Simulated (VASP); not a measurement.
# Si5I in VASP: a series of runs, part 2 of 2

VASP 6.6.1. The steps go on from the part before.

### Step 3. Work function, PBE

Input file INCAR:

```
SYSTEM = Si5I
PREC = Accurate ; ENCUT = 520
EDIFF = 1E-7 ; ISMEAR = 0
SIGMA = 0.03 ; LREAL = .FALSE.
LASPH = .TRUE. ; NELM = 60
ALGO = Fast ; ISIF = 2
LWAVE = .FALSE. ; LCHARG = .TRUE.
LDIPOL = .TRUE. ; IDIPOL = 3
DIPOL = 0.5 0.5 0.500 ; GGA = PE
LVHAR = .TRUE. ; LVACPOTAV = .TRUE.
KPAR = 8
```

Input file KPOINTS:

```
Automatic mesh
0
G
  12 12 1
  0 0 0
```

Input file POSCAR:

```
Si5I                                    
1.0
    3.8668983000      0.0000000000      0.0000000000
   -1.9334491000      3.3488322000      0.0000000000
    0.0000000000      0.0000000000     32.3385258000
  Si              I             
    10     2
Direct
     0.0000000000000000    0.0000000000000000    0.2928480495400503
     0.6666669999999968    0.3333330000000032    0.3166661474817000
     0.6666669999999968    0.3333330000000032    0.3900202029524030
     0.3333330000000032    0.6666669999999968    0.4145300089285795
     0.3333330000000032    0.6666669999999968    0.4878019924348920
     1.0000000000000000    0.0000000000000000    0.5122011175651096
     1.0000000000000000    0.0000000000000000    0.5854699910714205
     0.6666669999999968    0.3333330000000032    0.6099797970475971
     0.6666669999999968    0.3333330000000032    0.6833338525182999
     0.3333330000000032    0.6666669999999968    0.7071519504599495
     0.3333330000000032    0.6666669999999968    0.7833564806993890
     0.0000000000000000    1.0000000000000000    0.2166435193006111
```

Potentials or basis: VASP PAW PBE potentials, release 64 (Si, I).

On the command line:

```bash
> cat potpaw_PBE.64/Si/POTCAR potpaw_PBE.64/I/POTCAR > POTCAR
> mpirun -np 8 vasp_std > vasp.out
```

OUTCAR:

```text
SYSTEM = Si5I
   PREC = Accurate
   ENCUT = 520
   EDIFF = 1E-7
   ISMEAR = 0
   LREAL = .FALSE.
   LASPH = .TRUE.
   NELM = 60
   ISIF = 2
   GGA = PE

 ion  position               nearest neighbor table
   1  0.000  0.000  0.293-   2 2.36   2 2.36   2 2.36  12 2.46
   2  0.667  0.333  0.317-   1 2.36   1 2.36   1 2.36   3 2.37
   3  0.667  0.333  0.390-   4 2.37   4 2.37   4 2.37   2 2.37
   4  0.333  0.667  0.415-   3 2.37   3 2.37   3 2.37   5 2.37
   5  0.333  0.667  0.488-   6 2.37   6 2.37   6 2.37   4 2.37
   6  0.000  0.000  0.512-   5 2.37   5 2.37   5 2.37   7 2.37
   7  0.000  0.000  0.585-   8 2.37   8 2.37   8 2.37   6 2.37
   8  0.667  0.333  0.610-   7 2.37   7 2.37   7 2.37   9 2.37
   9  0.667  0.333  0.683-  10 2.36  10 2.36  10 2.36   8 2.37
  10  0.333  0.667  0.707-   9 2.36   9 2.36   9 2.36  11 2.46
  11  0.333  0.667  0.783-  10 2.46
  12  0.000  0.000  0.217-   1 2.46

  LATTYP: Found a hexagonal cell.
 ALAT       =     3.8668983000
 C/A-ratio  =     8.3629108632

  Lattice vectors:

 A1 = (   3.8668983000,   0.0000000000,   0.0000000000)
 A2 = (  -1.9334491000,   3.3488322000,   0.0000000000)
 A3 = (   0.0000000000,   0.0000000000,  32.3385258000)

Analysis of symmetry for initial positions (statically):
=====================================================================
 Subroutine PRICEL returns:
 Original cell was already a primitive cell.

 Routine SETGRP: Setting up the symmetry group for a
 hexagonal supercell.

 Subroutine GETGRP returns: Found 12 space group operations
 (whereof  6 operations were pure point group operations)
 out of a pool of 24 trial point group operations.

The static configuration has the point symmetry C_3v.
 The point group associated with its full space group is D_3d.

Analysis of symmetry for dynamics (positions and initial velocities):
=====================================================================
 Subroutine PRICEL returns:
 Original cell was already a primitive cell.

 Routine SETGRP: Setting up the symmetry group for a
 hexagonal supercell.

 Subroutine GETGRP returns: Found 12 space group operations
 (whereof  6 operations were pure point group operations)
 out of a pool of 24 trial point group operations.

The dynamic configuration has the point symmetry C_3v.
 The point group associated with its full space group is D_3d.

 Subroutine INISYM returns: Found 12 space group operations
 (whereof  6 operations are pure point group operations),
 and found     1 'primitive' translations

----------------------------------------------------------------------------------------

                                     Primitive cell

  volume of cell :     418.7708

  direct lattice vectors                    reciprocal lattice vectors
     3.866898300  0.000000000  0.000000000     0.258605198  0.149305775  0.000000000
    -1.933449100  3.348832200  0.000000000     0.000000000  0.298611558  0.000000000
     0.000000000  0.000000000 32.338525800     0.000000000  0.000000000  0.030922869

  length of vectors
     3.866898300  3.866898308 32.338525800     0.298611558  0.298611558  0.030922869

  position of ions in fractional coordinates (direct lattice)
     0.000000000  0.000000000  0.292848050
[... 80 lines left out ...]
   NGX,Y,Z   is equivalent  to a cutoff of  12.90, 12.90, 12.85 a.u.
   NGXF,Y,Z  is equivalent  to a cutoff of  25.80, 25.80, 25.70 a.u.
 SYSTEM =  Si5I
   PREC   = accura    normal or accurate (medium, high low for compatibility)
   ISTART =      0    job   : 0-new  1-cont  2-samecut
   ICHARG =      2    charge: 1-file 2-atom 10-const
   ISPIN  =      1    spin polarized calculation?
   LNONCOLLINEAR =      F non collinear calculations
   LSORBIT =      F    spin-orbit coupling
   LASPH  =      T    aspherical Exc in radial PAW
   ENCUT  =  520.0 eV  38.22 Ry    6.18 a.u.   7.19  7.19 60.13*2*pi/ulx,y,z
   NELM   =     60;   NELMIN=  2; NELMDL= -5     # of ELM steps
   EDIFF  = 0.1E-06   stopping-criterion for ELM
   LREAL  =      F    real-space projection
   EDIFFG = 0.1E-05   stopping-criterion for IOM
   NSW    =      0    number of steps for IOM
   IBRION =     -1    ionic relax: 0-MD 1-quasi-New 2-CG
   NFREE  =      0    steps in history (QN), initial steepest desc. (CG)
   ISIF   =      2    stress and relaxation
   ISYM   =      2    0-nonsym 1-usesym 2-fastsym
   POTIM  = 0.5000    time-step for ionic-motion
   TEBEG  =    0.0;   TEEND  =   0.0 temperature during run
   PSTRESS=    0.0 pullay stress
   NELECT =      54.0000    total number of electrons
   NUPDOWN=      -1.0000    fix difference up-down
   EMIN   =  10.00;   EMAX   =-10.00  energy-range for DOS
   EFERMI =   0.00;   METHOD = LEGACY
   ISMEAR =     0;   SIGMA  =   0.03  broadening in eV -4-tet -1-fermi 0-gaus
   EFERMI_NEDOS =   21; number of points for ismear=-14 and -15
   IALGO  =     68    algorithm
   IMIX   =      4    mixing-type and parameters
     AMIX     =   0.40;   BMIX     =  1.00
     AMIX_MAG =   1.60;   BMIX_MAG =  1.00
  volume/ion in A,a.u.               =      34.90       235.50
  Fermi-wavevector in a.u.,A,eV,Ry     =   0.827080  1.562954  9.307210  0.684061
  Thomas-Fermi vector in A             =   1.939222
   LORBIT       =      0    0 simple, 1 ext, 2 COOP (PROOUT), +10 PAW based schemes
   GGA     = PE    functional components
   LHFCALC =     F    Hartree Fock is set to
   AEXX    =    0.0000 exact exchange contribution
   IVDW    =     0    specifies the selected vdW correction
   LEPSILON=     F    determine dielectric tensor
   LRPA    =     F    only Hartree local field effects (RPA)
 non-spin polarized calculation
 RMM-DIIS sequential band-by-band and
 Gauss-broadening in eV      SIGMA  =   0.03
  energy-cutoff  :      520.00
  volume of cell :      418.77
 maximum number of plane-waves:     11343
 NGX is ok and might be reduce to    30
   NGX = 15   NGY = 15   NGZ =121

 number of electron      54.0000002 magnetization

 dipolmoment           0.000000      0.000000     -0.000424 electrons x Angstroem

 Free energy of the ion-electron system (eV)
  ---------------------------------------------------
  ext. energy  EPLUGINS =         0.00000000
  ---------------------------------------------------
  free energy    TOTEN  =       -57.62634026 eV

  energy without entropy =      -57.62634026  energy(sigma->0) =      -57.62634026

 E-fermi :   2.3218     XC(G=0):  -6.3796

 val. band max:        2.1982384205   @ k =   0.0000   0.0000   0.0000
 cond. band min:       2.5770551468   @ k =   0.4167  -0.0000   0.0000
 fundamental gap:      0.3788167263
 Fermi energy:         2.3218255167

 k-point     1 :       0.0000    0.0000    0.0000
  band No.  band energies     occupation
      1     -11.1751      2.00000
      2     -11.1691      2.00000
      3      -9.9178      2.00000
      4      -9.5474      2.00000
      5      -9.0119      2.00000
      6      -8.4072      2.00000
[... 692 lines left out ...]
     33       5.2615      0.00000
     34       5.8110      0.00000

------------------------ aborting loop because EDIFF is reached ----------------------------------------

  FORCE on cell =-STRESS in cart. coord.  units (eV):
  Direction    XX          YY          ZZ          XY          YZ          ZX
  --------------------------------------------------------------------------------------
  -------------------------------------------------------------------------------------
  Total        3.6391147      3.6391148     -0.2976731      0.0000001     -0.0000000     -0.0000000
  in kB       13.9229086     13.9229089     -1.1388693      0.0000002     -0.0000000     -0.0000000
  external PRESSURE =       8.9023161 kB  Pullay stress =       0.0000000 kB

 VOLUME and BASIS-vectors are now :
 -----------------------------------------------------------------------------
  energy-cutoff  :      520.00
  volume of cell :      418.77
      direct lattice vectors                 reciprocal lattice vectors
     3.866898300  0.000000000  0.000000000     0.258605198  0.149305775  0.000000000
    -1.933449100  3.348832200  0.000000000     0.000000000  0.298611558  0.000000000
     0.000000000  0.000000000 32.338525800     0.000000000  0.000000000  0.030922869

 POSITION                                       TOTAL-FORCE (eV/Angst)
 -----------------------------------------------------------------------------------
      0.00000      0.00000      9.47027        -0.000000     -0.000000      0.006475
      1.93345      1.11628     10.24052        -0.000000     -0.000000      0.011737
      1.93345      1.11628     12.61268         0.000000     -0.000000      0.000313
     -0.00000      2.23256     13.40529         0.000000     -0.000000     -0.004974
     -0.00000      2.23256     15.77480        -0.000000     -0.000000     -0.011238
      0.00000      0.00000     16.56383         0.000000      0.000000      0.011238
      0.00000      0.00000     18.93324        -0.000000      0.000000      0.004974
      1.93345      1.11628     19.72585        -0.000000      0.000000     -0.000313
      1.93345      1.11628     22.09801         0.000000      0.000000     -0.011737
     -0.00000      2.23256     22.86825        -0.000000      0.000000     -0.006475
     -0.00000      2.23256     25.33259         0.000000     -0.000000     -0.004392
      0.00000      0.00000      7.00593        -0.000000      0.000000      0.004392
 -----------------------------------------------------------------------------------
    total drift:                                0.000971     -0.000561     -0.020537

  FREE ENERGIE OF THE ION-ELECTRON SYSTEM (eV)
  ---------------------------------------------------
  free  energy   TOTEN  =       -57.6263402636 eV

  energy  without entropy=      -57.6263402636  energy(sigma->0) =      -57.62634026

 vacuum level on the upper side and lower side of the slab         6.699         6.705
```

It took 3.4 min on 8 MPI ranks of Intel Xeon Platinum 8488C (Sapphire Rapids), shared host; peak memory 0.65 GiB.

What came out:

- Free energy: -57.6263 eV
- Largest force: 0.012 eV/Å
- Band gap on the k mesh: 0.38 eV, indirect (least direct gap 1.08 eV)
- Ionisation potential of the upper face: 4.50 eV

Forces in eV/Å, atoms in the order of the input:
```
Si   0.000  0.000  0.006
Si   0.000  0.000  0.012
Si   0.000  0.000  0.000
Si   0.000  0.000 -0.005
Si   0.000  0.000 -0.011
Si   0.000  0.000  0.011
Si   0.000  0.000  0.005
Si   0.000  0.000  0.000
Si   0.000  0.000 -0.012
Si   0.000  0.000 -0.006
I    0.000  0.000 -0.004
I    0.000  0.000  0.004
```

Caveat: spin-orbit coupling is left out, which moves the levels of the heavy elements. As with any semilocal functional, this PBE gap is likely too small.

### Step 4. Work function, PBE

INCAR: that of step 3 with these lines changed.

```diff
@@ -10,2 +10,2 @@
 LVHAR = .TRUE. ; LVACPOTAV = .TRUE.
-KPAR = 8
+KPAR = 2
```

Input file KPOINTS:

```
Automatic mesh
0
G
  3 3 1
  0 0 0
```

POSCAR is that of step 3.

Potentials or basis: VASP PAW PBE potentials, release 64 (Si, I).

On the command line:

```bash
> cat potpaw_PBE.64/Si/POTCAR potpaw_PBE.64/I/POTCAR > POTCAR
> mpirun -np 8 vasp_std > vasp.out
```

OUTCAR:

```text
SYSTEM = Si5I
   PREC = Accurate
   ENCUT = 520
   EDIFF = 1E-7
   ISMEAR = 0
   LREAL = .FALSE.
   LASPH = .TRUE.
   NELM = 60
   ISIF = 2
   GGA = PE

 ion  position               nearest neighbor table
   1  0.000  0.000  0.293-   2 2.36   2 2.36   2 2.36  12 2.46
   2  0.667  0.333  0.317-   1 2.36   1 2.36   1 2.36   3 2.37
   3  0.667  0.333  0.390-   4 2.37   4 2.37   4 2.37   2 2.37
   4  0.333  0.667  0.415-   3 2.37   3 2.37   3 2.37   5 2.37
   5  0.333  0.667  0.488-   6 2.37   6 2.37   6 2.37   4 2.37
[... 331 lines left out ...]
 VOLUME and BASIS-vectors are now :
 -----------------------------------------------------------------------------
  energy-cutoff  :      520.00
  volume of cell :      418.77
      direct lattice vectors                 reciprocal lattice vectors
     3.866898300  0.000000000  0.000000000     0.258605198  0.149305775  0.000000000
    -1.933449100  3.348832200  0.000000000     0.000000000  0.298611558  0.000000000
     0.000000000  0.000000000 32.338525800     0.000000000  0.000000000  0.030922869

 POSITION                                       TOTAL-FORCE (eV/Angst)
 -----------------------------------------------------------------------------------
      0.00000      0.00000      9.47027         0.000000     -0.000000      0.104805
      1.93345      1.11628     10.24052        -0.000000     -0.000000     -0.010774
      1.93345      1.11628     12.61268        -0.000000     -0.000000      0.076039
     -0.00000      2.23256     13.40529        -0.000000      0.000000     -0.041314
     -0.00000      2.23256     15.77480         0.000000      0.000000      0.050487
      0.00000      0.00000     16.56383        -0.000000     -0.000000     -0.050487
      0.00000      0.00000     18.93324         0.000000     -0.000000      0.041314
      1.93345      1.11628     19.72585         0.000000     -0.000000     -0.076039
      1.93345      1.11628     22.09801         0.000000     -0.000000      0.010774
     -0.00000      2.23256     22.86825        -0.000000      0.000000     -0.104805
     -0.00000      2.23256     25.33259         0.000000     -0.000000     -0.042696
      0.00000      0.00000      7.00593        -0.000000      0.000000      0.042696
 -----------------------------------------------------------------------------------
    total drift:                                0.000975     -0.000563     -0.020711

  FREE ENERGIE OF THE ION-ELECTRON SYSTEM (eV)
  ---------------------------------------------------
  free  energy   TOTEN  =       -55.9533644569 eV

  energy  without entropy=      -55.9533644569  energy(sigma->0) =      -55.95336446

 vacuum level on the upper side and lower side of the slab         6.684         6.690
```

OSZICAR:

```text
N       E                     dE             d eps       ncg     rms          rms(c)
DAV:   1     0.255869322155E+03    0.25587E+03   -0.19457E+04   216   0.117E+03
DAV:   2    -0.319908038652E+02   -0.28786E+03   -0.27883E+03   288   0.193E+02
DAV:   3    -0.557865407203E+02   -0.23796E+02   -0.23099E+02   268   0.547E+01
[... 17 lines left out ...]
RMM:  21    -0.559533632414E+02   -0.73833E-05   -0.58641E-07   209   0.183E-03    0.305E-04
RMM:  22    -0.559533640840E+02   -0.84259E-06   -0.64283E-08   159   0.871E-04    0.154E-04
RMM:  23    -0.559533642803E+02   -0.19629E-06   -0.17037E-08   123   0.557E-04    0.111E-04
RMM:  24    -0.559533643948E+02   -0.11454E-06   -0.45576E-09    90   0.409E-04    0.539E-05
RMM:  25    -0.559533644569E+02   -0.62130E-07   -0.42540E-09    79   0.371E-04
   1 F= -.55953364E+02 E0= -.55953364E+02  d E =-.109615E-14
```

stdout:

```text
POSCAR found type information on POSCAR SiI
 POSCAR found :  2 types and      12 ions
 scaLAPACK will be used
 -----------------------------------------------------------------------------
|                                                                             |
[... 34 lines left out ...]
|     field-free region was found. Please increase the size of  your cell     |
|     in the dimension of the dipole correction to obtain accurate            |
|     workfunction values.                                                    |
|                                                                             |
 -----------------------------------------------------------------------------
```

It took 51 s on 8 MPI ranks of Intel Xeon Platinum 8488C (Sapphire Rapids), shared host; peak memory 0.26 GiB.

Results:

| Item | Value |
| --- | --- |
| Free energy | -55.9534 eV |
| Largest force | 0.105 eV/Å |
| Band gap on the k mesh | 0.53 eV, indirect (least direct gap 1.09 eV) |
| Ionisation potential of the upper face | 4.45 eV |

Forces on the atoms (eV/Å):
```
Si   0.000  0.000  0.105
Si   0.000  0.000 -0.011
Si   0.000  0.000  0.076
Si   0.000  0.000 -0.041
Si   0.000  0.000  0.050
Si   0.000  0.000 -0.050
Si   0.000  0.000  0.041
Si   0.000  0.000 -0.076
Si   0.000  0.000  0.011
Si   0.000  0.000 -0.105
I    0.000  0.000 -0.043
I    0.000  0.000  0.043
```

Caveat: the k mesh is coarse (spacing up to 0.63 Å⁻¹), so the values aren't converged; spin-orbit coupling is left out, which moves the levels of the heavy elements.

### Step 5. The runs side by side

| k mesh | mesh quality | gap on the mesh (eV) | largest force (eV/Å) |
| --- | --- | --- | --- |
| 8 × 8 × 1 | not flagged | 0.40 | 0.01 |
| 12 × 12 × 1 | not flagged | 0.38 | 0.01 |
| 3 × 3 × 1 | coarse | 0.53 | 0.10 |

Alike in all rows: task work function; level PBE; potentials or basis VASP PAW PBE potentials, release 64 (Si, I); no spin polarisation; cell as given; cutoff (eV) 520; smearing gaussian 0.03 eV.

Caveats: some runs use coarse meshes; spin-orbit coupling is left out, which moves the levels of the heavy elements.

Total energies depend on the potentials used, so only differences within one code and one set of settings carry meaning.
